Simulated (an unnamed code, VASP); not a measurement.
# ZrC (ZrC strained to the junction's net) in two plane-wave programs

One calculation is typed for both programs; each brings its own data sets. How far apart do they land? The cell is generated by rule, not measured, and may not be a known phase. The structure shown is the end of the unnamed-code relaxation below.

Main program and level: unnamed code; plane waves, with VASP 6.6.1 beside it; PBE with D3(BJ).

### 1. Starting point

It takes space group Fm-3m (No. 225, cubic). The conventional cell has a = 4.670 Å, b = 4.670 Å, c = 4.670 Å, α = 90.00°, β = 90.00°, γ = 90.00°. Zr has 6 C at 2.34 Å nearest. Nearest to C lie 6 Zr at 2.34 Å. Farther neighbours are not listed. That group holds within 0.01 Å; judged at 0.001 Å it is R-3m (No. 166).

### 2. The unnamed code: relaxation, PBE with D3(BJ)

The unnamed code runs on its default PAW (the set named soft_2) files.

This run makes the geometry at which the two programs are then compared.

The input, input.yaml:

```yaml
crystal:
  lattice:
    - [3.3, 0.0, 0.0]
    - [-1.65, 2.8578838325, 0.0]
    - [0.0, 0.0, 8.2102095104]
  atoms:
    - { symbol: Zr, position: [0.0, 0.0, 0.0] }
    - { symbol: C, position: [0.3333333333, 0.6666666667, 0.1666666667] }
    - { symbol: Zr, position: [0.6666666667, 0.3333333333, 0.3333333333] }
    - { symbol: C, position: [0.0, 0.0, 0.5] }
    - { symbol: Zr, position: [0.3333333333, 0.6666666667, 0.6666666667] }
    - { symbol: C, position: [0.6666666667, 0.3333333333, 0.8333333333] }
kpoints:
  mp_grid: { grid: [12, 12, 4] }
scf:
  occupations: { method: fermi_dirac, width: 0.1 }
  max_iter: 150
hamiltonian:
  xc: pbe
  dispersion: d3bj
relax:
  f_tol: 0.01
  max_steps: 40
  cell: { fix: [a, b, angles] }
```

Command:

```console
$ dft run input.yaml --threads 4 --pin off --max-ram 10240MiB --backend cpu --events-out ev --progress --plain --runs-dir out
```

Numbers of over 12 decimals in the logs are rounded to 6 here.

Log:

```text
Engine: dft, aarch64-unknown-linux-gnu
Pseudopotentials: kind: paw
Pseudopotential: Zr, paw, valence charge 12, recommended cutoff 420 eV (normal), Zr.paw
Pseudopotential: C, paw, valence charge 4, recommended cutoff 420 eV (normal), C.paw
Functional definition: PBE
  parameter kappa = 0.804
  parameter beta = 0.066725
  exchange = pbe_x(kappa = kappa, mu = beta*pi^2/3)
  correlation = pbe_c(beta = beta)
Crystal: 6 atoms, lattice volume = 77.431 Å³
Basis set: ecut = 420 eV, 1515 PW (Γ), exchange–correlation on 48×48×120 points (8 copies of the dense FFT grid, shifted against one another)
Bands: 30, of which v1, the nominal top of the filled ones, is band 24 counted from 1 (23 counted from 0)
Symmetry: 36 space group operations
Space group: R-3m (ITA 166), of the structure as read, at distance tolerance 4.3e-5 Å
k-points: 69 of 576
Non-local potential: Zr, projectors of the file, l = 0: 3, l = 1: 2, l = 2: 2, l = 3: 2
Non-local potential: C, projectors of the file, l = 0: 2, l = 1: 2, l = 2: 1
PAW form: soft (Blöchl's): semilocal exchange-correlation on the pseudo side does not see the compensation charge
PAW one-centre angular grid: Zr, 590 points (default); XC on 64 Gauss nodes
PAW one-centre angular grid: C, 110 points (default); XC on 64 Gauss nodes
Initial density: superposition of atomic densities (neutral atoms: chi_scale 0, normalization atom), corrected by the library's trained network
Initial wavefunctions: pseudopotential atomic-orbital guess
Functional: x = pbe(κ = 0.804, μ = 0.219515), c = pbe(β = 0.066725)
SCF iter   1: F=—  HF=-13311.897876 eV  |F-HF|=—  |Δ(HF+E_count)|=         —  Δρ=1.21e-3  dr2=9.18e-4  ethr=1.77e-3  ⟨swp⟩=4.3  Hψ=8025  notcnv=0
preconditioner: auto → Kerker (q_TF=auto, 2.519 Å⁻¹)  [metal: Δε(μ)=0.061 eV  Ē_g=16.642 eV  σ=0.100 eV  W_gap=0.15  n_scr=24 (ndim 8)  ℏωp=27.3 eV  f_vac=0.000  D(μ)=0.89/eV (n_scr^D=2)]
SCF iter   2: F=—  HF=-13311.896192 eV  |F-HF|=—  |Δ(HF+E_count)|=   1.68e-3  Δρ=5.32e-4  dr2=7.27e-5  ethr=1.91e-6  ⟨swp⟩=2.0  Hψ=4262  notcnv=0
SCF iter   3: F=—  HF=-13311.896267 eV  |F-HF|=—  |Δ(HF+E_count)|=   7.49e-5  Δρ=2.21e-4  dr2=1.22e-5  ethr=1.52e-7  ⟨swp⟩=2.1  Hψ=2519  notcnv=0
SCF iter   4: F=—  HF=-13311.896279 eV  |F-HF|=—  |Δ(HF+E_count)|=   1.22e-5  Δρ=2.64e-5  dr2=4.60e-7  ethr=2.54e-8  ⟨swp⟩=2.6  Hψ=3333  notcnv=0
iter 5 did not close the SCF: its close was put off for the readings that it lacked (scf_convergence_deferred on its scf_iter line)
SCF iter   5: F=-13311.896279 eV  HF=-13311.896279 eV  |F-HF|=9.04e-9  |Δ(HF+E_count)|=  5.07e-10  Δρ=8.51e-6  dr2=4.12e-8  ethr=9.58e-10  ⟨swp⟩=2.0  Hψ=2851  notcnv=0
SCF iter   6: F=-13311.896279 eV  HF=-13311.896279 eV  |F-HF|=1.38e-10  |Δ(HF+E_count)|=   1.46e-8  Δρ=1.75e-6  dr2=1.24e-9  ethr=8.57e-11  ⟨swp⟩=2.0  Hψ=6670  notcnv=0
SCF 1 converged in 6 iterations: F = -13311.896279 eV  dr2 = 1.24e-9
  greatest PAW one-centre occupation: 0.996 electrons in one spin orbital (limit 2), on the Zr atom at site 4 (counted from 0), in its partial waves of l = 0
relax step   1: F+E_penalty+E_count = -13311.89627879 eV  Δ(F+E_penalty+E_count) = +0.000e0 eV  max|allowed force component| = 3.863e-26 eV/Å  Δτ_max = 0.0000 Å  P = -2.636 GPa  Ω = 77.431 Å³  fix = [a, b, alpha, beta, gamma]  reactions: a -1.006, b -1.006 GPa  (6 SCF iters, dr2 threshold 1.00e-7 eV, accepted)
[...]
relax step   2: F+E_penalty+E_count = -13311.86662327 eV  Δ(F+E_penalty+E_count) = +2.966e-2 eV  max|allowed force component| = 8.717e-27 eV/Å  Δτ_max = 0.0000 Å  P = +5.893 GPa  Ω = 74.728 Å³  energy of the carried Pulay correction = +3.438e-3 eV  fix = [a, b, alpha, beta, gamma]  (5 SCF iters, dr2 threshold 6.00e-7 eV, rejected (line search))
[...]
relax step   3: F+E_penalty+E_count = -13311.91654424 eV  Δ(F+E_penalty+E_count) = -2.027e-2 eV  max|allowed force component| = 1.240e-28 eV/Å  Δτ_max = 0.0000 Å  P = +0.347 GPa  Ω = 76.432 Å³  energy of the carried Pulay correction = +1.257e-3 eV  fix = [a, b, alpha, beta, gamma]  reactions: a +0.603, b +0.603 GPa  (7 SCF iters, accepted)
[...]
relax step   4: F+E_penalty+E_count = -13311.91659605 eV  Δ(F+E_penalty+E_count) = -5.181e-5 eV  max|allowed force component| = 1.830e-27 eV/Å  Δτ_max = 0.0000 Å  P = +0.436 GPa  Ω = 76.403 Å³  energy of the carried Pulay correction = +1.293e-3 eV  fix = [a, b, alpha, beta, gamma]  reactions: a +0.653, b +0.653 GPa  (3 SCF iters, dr2 threshold 6.98e-8 eV, accepted)
[...]
relax step   5: F+E_penalty+E_count = -13311.91544402 eV  Δ(F+E_penalty+E_count) = +1.152e-3 eV  max|allowed force component| = 9.526e-28 eV/Å  Δτ_max = 0.0000 Å  P = +0.413 GPa  Ω = 76.403 Å³  fix = [a, b, alpha, beta, gamma]  reactions: a +0.640, b +0.640 GPa  stress off target by 3.93e-2 GPa on what of the cell is left free  SCF on the basis re-selected at this cell (its energy is not comparable with the rows above)  (5 SCF iters)
basis re-selected at this cell: Δ(F+E_penalty+E_count) = +1.152e-3 eV, ΔP = -0.023 GPa vs the last step (what re-selecting the basis moved, of the pressure what is left beyond the Pulay correction that the steps carried, after the strain that the cell walked since its last selection, with what the two solves' SCF thresholds leave and, on support functions, any second-order correction that the steps lacked; it is no m [...]
SCF converged after 5 iterations
Free energy (F): -13311.915444 eV
Harris-Foulkes:  -13311.915444 eV  (|F-HF|=3.64e-12)
Internal energy: -13311.884774 eV  (E = F + TS)
E sigma→0 (E₀):  -13311.900109 eV
Entropy (-TS):   -0.030670 eV (-5.112 meV/atom)
Fermi energy:    15.208513 eV
--- Per-component energies (eV) ---
  E_band       = -129.698456
  E_kinetic    = 1271.846277
  E_local      = -1754.470165  (includes V_loc(G=0)·N_el)
  E_nonlocal   = 313.558220
  E_hartree    = 528.035939
  E_xc         = -635.635383
  E_vxc        = -760.118305  (∫ρ·V_xc dr)
  E_paw        = -9156.289283  (= ΣΔE_a)
  E_vpaw       = -256.586421  (= ΣTr[D̂ρ^β])
  E_aug_tail   = 0.000090  (compensation charges beyond the density's cutoff)
  E_ewald      = -3876.482873
  E_disp       = -2.447596  (pairwise vdW)
  E_smearing   = -0.030670  (= −TS)
  E_closure    = 0.000000  (closes the sum)
  Σ components = -13311.915444   (vs F -13311.915444, Δ=0.00e0)
--- Forces (eV/Å), atoms counted from 1 ---
  atom   1  Zr    -0.00000000     0.00000000    -0.00000000
  atom   2  C     -0.00000000     0.00000000     0.00000000
  atom   3  Zr    -0.00000000    -0.00000000     0.00000000
  atom   4  C      0.00000000     0.00000000     0.00000000
  atom   5  Zr     0.00000000     0.00000000    -0.00000000
  atom   6  C      0.00000000     0.00000000     0.00000000
  max |Σ_I F_I| component: 2.90e-27 eV/Å
--- Stress (GPa, compression-positive) ---
        0.639629      -0.000000      -0.000000
        0.000000       0.639629       0.000000
        0.000000       0.000000      -0.039315
  P = ⅓ Tr σ = 0.4133 GPa (4.133 kbar)
--- Relaxed structure (4 steps of the walk, 3 accepted, 1 SCFs on fresh bases) ---
  F+E_penalty+E_count = -13311.91544402 eV   max|allowed force component| = 9.526e-28 eV/Å   (the final SCF, on the basis selected at the relaxed cell)
  cell:  # Å, volume = 76.4025 Å³
    - [3.300000, 0, 0]
    - [-1.650000, 2.857884, 0]
    - [0, 0, 8.101199]
  atoms:
    - { symbol: Zr, position: [0, 0, 0] }
    - { symbol: C, position: [0.333333, 0.666667, 0.166667] }
    - { symbol: Zr, position: [0.666667, 0.333333, 0.333333] }
    - { symbol: C, position: [0, 0, 0.500000] }
    - { symbol: Zr, position: [0.333333, 0.666667, 0.666667] }
    - { symbol: C, position: [0.666667, 0.333333, 0.833333] }
```

Wall time 7.4 s (4 threads of Arm Neoverse V2, shared host); peak memory 0.55 GiB.

Reading the cycles: dr2 is the Hartree energy of the density residual (eV), the measure of convergence; HF is the Harris–Foulkes estimate of the energy, which meets the free energy F at convergence.

### 3. VASP: single point, PBE with D3(BJ)

The same cell, functional, mesh and smearing now go to VASP, with its own data sets.

Lines of VASP's logs that name or quote its potential files are left out.

The input, INCAR:

```
SYSTEM = ZrC
PREC = Accurate
ENCUT = 600
EDIFF = 1E-06
NELM = 120
ISMEAR = -1
SIGMA = 0.1
LREAL = .FALSE.
ALGO = Normal
GGA = PE
IVDW = 12
NBANDS = 30
LASPH = .TRUE.
LORBIT = 11
LWAVE = .FALSE.
LCHARG = .FALSE.
ISIF = 2
GGA_COMPAT = .FALSE.
KPAR = 2
```

The input, POSCAR:

```
ZrC
1.0
    3.3000000000      0.0000000000      0.0000000000
   -1.6500000000      2.8578838325      0.0000000000
    0.0000000000      0.0000000000      8.1011992824
Zr C
3 3
Direct
    0.0000000000      0.0000000000      0.0000000000
    0.6666666667      0.3333333333      0.3333333333
    0.3333333333      0.6666666667      0.6666666667
    0.3333333333      0.6666666667      0.1666666667
    0.0000000000      0.0000000000      0.5000000000
    0.6666666667      0.3333333333      0.8333333333
```

The input, KPOINTS:

```
Automatic mesh
0
Gamma
12 12 4
0 0 0
```

The projector-augmented-wave data sets are Zr_sv and C (PBE family, release 64).

Command:

```console
$ mpirun -np 2 vasp_std
```

Log:

```text
[banner, memory and clock lines left out]
running    2 mpi-ranks, on    1 nodes
 distrk:  each k-point on    1 cores,    2 groups
 distr:  one band on    1 cores,    1 groups

 POSCAR found type information on POSCAR ZrC
 POSCAR found :  2 types and       6 ions
 LDA part: xc-table for (Slater+PW92), standard interpolation
 POSCAR, INCAR and KPOINTS ok, starting setup
 FFT: planning ... GRIDC
 FFT: planning ... GRID_SOFT
 FFT: planning ... GRID
 WAVECAR not read
 entering main loop
       N       E                     dE             d eps       ncg     rms          rms(c)
DAV:   1     0.470103401225E+03    0.47010E+03   -0.28251E+04  4140   0.181E+03
DAV:   2    -0.263040540495E+02   -0.49641E+03   -0.47825E+03  4860   0.466E+02
DAV:   3    -0.665497115442E+02   -0.40246E+02   -0.39096E+02  6860   0.107E+02
DAV:   4    -0.686199980113E+02   -0.20703E+01   -0.20681E+01  5964   0.220E+01
DAV:   5    -0.686804085831E+02   -0.60411E-01   -0.60404E-01  5956   0.366E+00    0.367E+01
DAV:   6    -0.585310425956E+02    0.10149E+02   -0.64473E+01  4714   0.342E+01    0.152E+01
DAV:   7    -0.583620816609E+02    0.16896E+00   -0.46008E+00  6188   0.924E+00    0.899E+00
DAV:   8    -0.583731248845E+02   -0.11043E-01   -0.30301E-01  5336   0.322E+00    0.892E-01
DAV:   9    -0.583652363007E+02    0.78886E-02   -0.10310E-01  5604   0.116E+00    0.553E-01
DAV:  10    -0.583651597047E+02    0.76596E-04   -0.10810E-02  5250   0.708E-01    0.214E-01
DAV:  11    -0.583651823987E+02   -0.22694E-04   -0.47595E-04  6026   0.141E-01    0.630E-02
DAV:  12    -0.583651667367E+02    0.15662E-04   -0.43663E-05  5120   0.524E-02    0.150E-02
DAV:  13    -0.583651686982E+02   -0.19615E-05   -0.72314E-06  5380   0.190E-02    0.135E-03
DAV:  14    -0.583651684735E+02    0.22477E-06   -0.22023E-07  3186   0.322E-03
   1 F= -.60812027E+02 E0= -.60796681E+02  d E =-.306915E-01
```

OUTCAR, selected parts (step 3):

```text
ion  position               nearest neighbor table
   1  0.000  0.000  0.000-   4 2.34   6 2.34   6 2.34   4 2.34   6 2.34   4 2.34   2 3.30   3 3.30
                             3 3.30   2 3.30   2 3.30   3 3.30
   2  0.667  0.333  0.333-   4 2.34   4 2.34   4 2.34   5 2.34   5 2.34   5 2.34   1 3.30   1 3.30
                             1 3.30   3 3.30   3 3.30   3 3.30
   3  0.333  0.667  0.667-   6 2.34   6 2.34   6 2.34   5 2.34   5 2.34   5 2.34   1 3.30   1 3.30
                             1 3.30   2 3.30   2 3.30   2 3.30
   4  0.333  0.667  0.167-   2 2.34   2 2.34   2 2.34   1 2.34   1 2.34   1 2.34
   5  0.000  0.000  0.500-   2 2.34   3 2.34   2 2.34   3 2.34   2 2.34   3 2.34
   6  0.667  0.333  0.833-   3 2.34   3 2.34   3 2.34   1 2.34   1 2.34   1 2.34

  LATTYP: Found a hexagonal cell.
 ALAT       =     3.3000000000
 C/A-ratio  =     2.4549088735

 Subroutine GETGRP returns: Found 12 space group operations
 (whereof 12 operations were pure point group operations)

The static configuration has the point symmetry D_3d.

 Found     69 irreducible k-points:

   k-points           NKPTS =     69   k-points in BZ     NKDIM =     69   number of bands    NBANDS=     30

   dimension x,y,z NGX =    28 NGY =   28 NGZ =   70
   dimension x,y,z NGXF=    56 NGYF=   56 NGZF=  140

   ENCUT  =  600.0 eV  44.10 Ry    6.64 a.u.   6.59  6.59 16.18*2*pi/ulx,y,z

   NELECT =      48.0000    total number of electrons

 k-points in reciprocal lattice and weights: Automatic mesh
   0.00000000  0.00000000  0.00000000       0.002
   0.08333333  0.00000000  0.00000000       0.010
   0.16666667  0.00000000  0.00000000       0.010
   0.25000000  0.00000000  0.00000000       0.010
   0.33333333  0.00000000  0.00000000       0.010
   0.41666667  0.00000000  0.00000000       0.010
   0.50000000  0.00000000  0.00000000       0.005
   0.08333333  0.08333333  0.00000000       0.010
   0.16666667  0.08333333  0.00000000       0.021
[...]
0.33333333  0.25000000  0.50000000       0.021
   0.33333333  0.33333333  0.50000000       0.003

 average (electrostatic) potential at core
       1 -72.9422       2 -72.9422       3 -72.9422       4 -43.8093       5 -43.8093
       6 -43.8093

 E-fermi :   9.8525

 k-point     1 :       0.0000    0.0000    0.0000
  band No.  band energies     occupation
    ...
     17       5.8493      2.00000
     18       7.3864      2.00000
     19       7.3864      2.00000
     20       7.3864      2.00000
     21       7.3864      2.00000
     22      10.7657      0.00022
     23      10.7799      0.00019
     24      10.7799      0.00019
     25      10.9173      0.00005
     26      10.9458      0.00004
    ...

 k-point     2 :       0.0833    0.0000    0.0000
  band No.  band energies     occupation
    ...
     18       7.2626      2.00000
     19       7.3259      2.00000
     20       7.5997      2.00000
     21       7.6527      2.00000
     22       9.7531      1.45948
     23      10.0032      0.36251
     24      10.0928      0.16581
     25      11.0047      0.00002
     26      11.4472      0.00000
     27      11.6470      0.00000
    ...

 k-point     3 :       0.1667    0.0000    0.0000
  band No.  band energies     occupation
    ...
     20       7.6674      2.00000
     21       8.0787      2.00000
     22       8.3920      2.00000
     23       9.0583      1.99929
     24       9.3022      1.99188
     25      11.1381      0.00001
     26      11.3613      0.00000
     27      12.0371      0.00000
     28      12.3328      0.00000
     29      12.8127      0.00000
    ...

 Edisp (eV)   -2.44686

  Total       0.39459     0.39459     0.07081     0.00000    -0.00000     0.00000
  in kB       8.27472     8.27472     1.48486     0.00000    -0.00000     0.00000
  external pressure =        6.01 kB  Pullay stress =        0.00 kB

  energy-cutoff  :      600.00
  volume of cell :       76.40
      direct lattice vectors                 reciprocal lattice vectors
     3.300000000  0.000000000  0.000000000     0.303030303  0.174954627  0.000000000
    -1.650000000  2.857883833  0.000000000     0.000000000  0.349909254  0.000000000
     0.000000000  0.000000000  8.101199282     0.000000000  0.000000000  0.123438514

 POSITION                                       TOTAL-FORCE (eV/Angst)
 -----------------------------------------------------------------------------------
      0.00000      0.00000      0.00000         0.000000     -0.000000      0.000000
      1.65000      0.95263      2.70040         0.000000     -0.000000      0.000000
     -0.00000      1.90526      5.40080        -0.000000      0.000000      0.000000
     -0.00000      1.90526      1.35020        -0.000000     -0.000000     -0.000000
      0.00000      0.00000      4.05060        -0.000000     -0.000000      0.000000
      1.65000      0.95263      6.75100        -0.000000     -0.000000      0.000000
 -----------------------------------------------------------------------------------
    total drift:                               -0.000000      0.000000      0.000000

  FREE ENERGIE OF THE ION-ELECTRON SYSTEM (eV)
  ---------------------------------------------------
  free  energy   TOTEN  =       -60.8120267336 eV

  energy  without entropy=      -60.7813352813  energy(sigma->0) =      -60.79668101

 total charge
# of ion       s       p       d       tot
------------------------------------------
    1        2.179   6.048   1.653   9.879
    2        2.179   6.048   1.653   9.879
    3        2.179   6.048   1.653   9.879
    4        0.887   1.486   0.000   2.373
    5        0.887   1.486   0.000   2.373
    6        0.887   1.486   0.000   2.373
--------------------------------------------------
tot          9.197  22.603   4.958  36.758

[... 3 further parts left out ...]
```

Dispersion corrections of this kind ignore metallic screening and tend to overbind metals.

### 4. Differences

Known differences besides the potentials themselves: the cutoff is 420 eV in the unnamed code and 600 eV in VASP; the unnamed code's pressure holds a Pulay correction, VASP's none. Total energies have different zeros and are not compared.

The two programs side by side:

```
      quantity  unnamed  VASP  difference
pressure (GPa)    0.41  0.60       -0.19
```

### 5. Outcome

```yaml
difference_in_pressure_single_point_pbe_with_d3_bj: -0.19 GPa
```

The difference in pressure is -0.19 GPa (single point, PBE with D3(BJ)), within the 1 GPa picked in this series as the mark of a large difference. Such differences can come from data sets, numerical settings and the points named under the comparisons, not from the functional's error against experiment.

[Lines on the potential files, build, host, timing and source positions are cut from VASP's logs without a mark.]

[Logs are printed without paths, hosts, clocks, repeated set-up lines and the standing remarks that a program may print on its own settings, such as how far it seeks lower states.]

[Hosts, paths, dates, database ids (printed as entryN), source tags and the programs' standing remarks are cut or masked in the printed files.]

[VASP runs that did not converge can be left out without a line of their own.]
